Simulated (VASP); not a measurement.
Input:

```xyz
16
Lattice="4.1070 0.0000 0.0000 0.0000 4.1070 0.0000 0.0000 0.0000 31.4535" Properties=species:S:1:pos:R:3 pbc="T T T"
Sc     0.0000     0.0000     8.5203
Sc     0.0000     0.0000    12.6350
Sc     0.0000     0.0000    16.7485
Sc     4.1070     0.0000    20.8358
Al     2.0535     2.0535     8.5970
Al     0.0000     2.0535    10.5591
Al     2.0535     0.0000    10.5591
Al     2.0535     2.0535    12.6540
Al     0.0000     2.0535    14.6944
Al     2.0535     0.0000    14.6944
Al     2.0535     2.0535    16.7482
Al     0.0000     2.0535    18.7990
Al     2.0535     0.0000    18.7990
Al     2.0535     2.0535    20.8905
Al     0.0000     2.0535    22.9468
Al     2.0535     0.0000    22.9468
```

All values below come from PBE GGA, VASP's PBE PAW potentials (set 64) (plane waves; VASP 6.6.1). Settings: PREC = Normal, 400 eV cut-off, 7×7×1 Γ-centred mesh, first-order Methfessel-Paxton smearing of 0.10 eV, potentials Sc_sv Al.

Question: What does the run give for the energy per atom (σ→0), band gap (on the k-mesh) with the smallest direct gap where there is one?

Answer: 
```
Item                                                         Value
------------------------  ----------------------------------------
band gap (on the k-mesh)  none (metal, semimetal or under 0.01 eV)
energy per atom (σ→0)                               -4.649 eV/atom
```

Total energies compare only between runs with the same potentials, cut-off and functional.

The cell is a thin slab with vacuum, built from Al3Sc (L1_2): (100) face.
